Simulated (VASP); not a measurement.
# FeS2 (space group Pnnm): computed properties

Level of theory: SCAN meta-GGA, VASP's PBE PAW potentials (set 64) (plane waves; VASP 6.6.1).

```json
{
 "space_group": "Pnnm (58)",
 "cell": "a = 4.422 Å, b = 5.406 Å, c = 3.386 Å, α = 90.00°, β = 90.00°, γ = 90.00°",
 "volume_per_atom": "13.49 Å³/atom",
 "band gap (over mesh and band path)": "1.66 eV",
 "smallest direct gap (over mesh and band path)": "1.97 eV",
 "band_edge_character": "indirect, Γ-X at 0.75 to Y-Γ at 0.25",
 "density": "4.92 g/cm³"
}
```

Space group Pnnm (No. 58); a = 4.422 Å, b = 5.406 Å, c = 3.386 Å, α = 90.00°, β = 90.00°, γ = 90.00°

| atom | site | symmetry | x | y | z |
|---|---|---|---|---|---|
| Fe | 2a | ..2/m | 0.0000 | 0.0000 | 0.0000 |
| S | 4g | ..m | 0.1978 | 0.3802 | 0.0000 |

The path is coarsely sampled, so an indirect gap can come out somewhat too large.

The structure comes from a measured FeS2 entry (Pnnm) of the Crystallography Open Database, whose conditions weren't checked. It was relaxed first. Symmetry was kept, so distortions that lower it aren't found.
